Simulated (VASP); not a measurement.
Computed with optB88-vdW, VASP's PBE PAW potentials (set 64) (plane waves; VASP 6.6.1).

A VASP calculation is set up with these files.

### KPOINTS
```
k-points along high-symmetry lines
10
Line-mode
Reciprocal
  0.000000   0.000000   0.000000 ! GAMMA
 -0.000000   0.500000   0.000000 ! M

 -0.000000   0.500000   0.000000 ! M
 -0.333333   0.666667   0.000000 ! K

 -0.333333   0.666667   0.000000 ! K
  0.000000   0.000000   0.000000 ! GAMMA

  0.000000   0.000000   0.000000 ! GAMMA
  0.000000   0.000000   0.500000 ! A

  0.000000   0.000000   0.500000 ! A
 -0.000000   0.500000   0.500000 ! L

 -0.000000   0.500000   0.500000 ! L
 -0.333333   0.666667   0.500000 ! H

 -0.333333   0.666667   0.500000 ! H
  0.000000   0.000000   0.500000 ! A

 -0.000000   0.500000   0.500000 ! L
 -0.000000   0.500000   0.000000 ! M

 -0.333333   0.666667   0.500000 ! H
 -0.333333   0.666667   0.000000 ! K
```

**INCAR**
```
! general
SYSTEM   = Zn
PREC     = Accurate
ENCUT    = 520   ! plane-wave cut-off (eV)
LREAL    = .FALSE.   ! projection in real space or not
LASPH    = .TRUE.   ! aspherical one-centre terms
ICHARG   = 11   ! fixed density

! electronic loop
EDIFF    = 1E-7
NELM     = 100   ! most electronic steps
ALGO     = Normal   ! blocked Davidson
LMAXMIX  = 4

! smearing
ISMEAR   = 0   ! Gaussian
SIGMA    = 0.05

! functional
GGA      = BO
LUSE_VDW = .TRUE.
AGGAC    = 0.0
PARAM1   = 0.1833333333
PARAM2   = 0.22

! output
LWAVE    = .FALSE.
LCHARG   = .FALSE.
LORBIT   = 11
```

### POSCAR
```
Zn
1
    1.3323142091    -2.3076363300     0.0000000000
    1.3323142091     2.3076363300     0.0000000000
    0.0000000000    -0.0000000000     4.9570364761
Zn
2
Direct
  0.3333330000   0.6666670000   0.2500000000
  0.6666670000   0.3333330000   0.7500000000
```

POTCAR, in this order: Zn (PBE.64 set). Program: vasp_std. Read from the step before: CHGCAR.

What VASP printed:

File OSZICAR:
```
       N       E                     dE             d eps       ncg     rms          rms(c)
DAV:   1     0.104539869390E+03    0.10454E+03   -0.13143E+04  2904   0.240E+03
DAV:   2     0.816772997292E+01   -0.96372E+02   -0.95030E+02  2976   0.305E+02
DAV:   3     0.530061414539E+01   -0.28671E+01   -0.28545E+01  3544   0.627E+01
DAV:   4     0.529186766855E+01   -0.87465E-02   -0.87461E-02  3480   0.360E+00
DAV:   5     0.529185400291E+01   -0.13666E-04   -0.13665E-04  3400   0.116E-01
DAV:   6     0.529185395833E+01   -0.44583E-07   -0.44870E-07  3448   0.619E-03
   1 F= 0.52918540E+01 E0= 0.52932228E+01  d E =-.273762E-02
```

OUTCAR:
```
 val. band max:        3.0216852263   @ k =  -0.0370   0.5185   0.5000

 cond. band min:       3.0640158805   @ k =   0.0000   0.5000   0.4444



 k-point     1 :       0.0000    0.0000    0.0000
  band No.  band energies     occupation
      1      -7.3996      2.00000
      2      -5.7499      2.00000
      3      -5.0905      2.00000
      4      -4.8547      2.00000
      5      -4.8547      2.00000
      6      -4.8067      2.00000
      7      -4.8067      2.00000
      8      -4.4876      2.00000
      9      -4.4876      2.00000
     10      -4.2834      2.00000
     11      -4.2834      2.00000
     12      -0.5515      2.00000
     13      -0.2214      2.00000
     14      16.3872      0.00000
     15      20.2323      0.00000
     16      20.2564      0.00000

 k-point     2 :       0.0000    0.0556    0.0000
  band No.  band energies     occupation
      1      -7.3078      2.00000
      2      -5.7106      2.00000
      3      -5.0810      2.00000
      4      -4.8637      2.00000
      5      -4.8333      2.00000
      6      -4.8165      2.00000
      7      -4.7863      2.00000
      8      -4.5061      2.00000
      9      -4.4960      2.00000
     10      -4.3318      2.00000
     11      -4.2824      2.00000
     12      -0.4096      2.00000
     13      -0.1724      2.00000
     14      16.4819      0.00000
     15      18.5917      0.00000
     16      19.3805      0.00000

 k-point     3 :       0.0000    0.1111    0.0000
  band No.  band energies     occupation
      1      -7.0361      2.00000
      2      -5.6037      2.00000
      3      -5.0586      2.00000
      4      -4.8840      2.00000
      5      -4.8362      2.00000
      6      -4.7711      2.00000
      7      -4.7272      2.00000
      8      -4.5727      2.00000
      9      -4.5190      2.00000
     10      -4.4416      2.00000
     11      -4.2805      2.00000
     12      -0.0188      2.00000
     13      -0.0068      2.00000
     14      16.0066      0.00000
...
```

The density is held fixed in this step, so its total energy and stress have no physical meaning.

The crystal is Zn in the hcp structure. It was relaxed first. It is a metal: the band maximum and minimum printed above are only the highest filled and lowest empty levels at the k-points sampled along the path, not the edges of a gap.
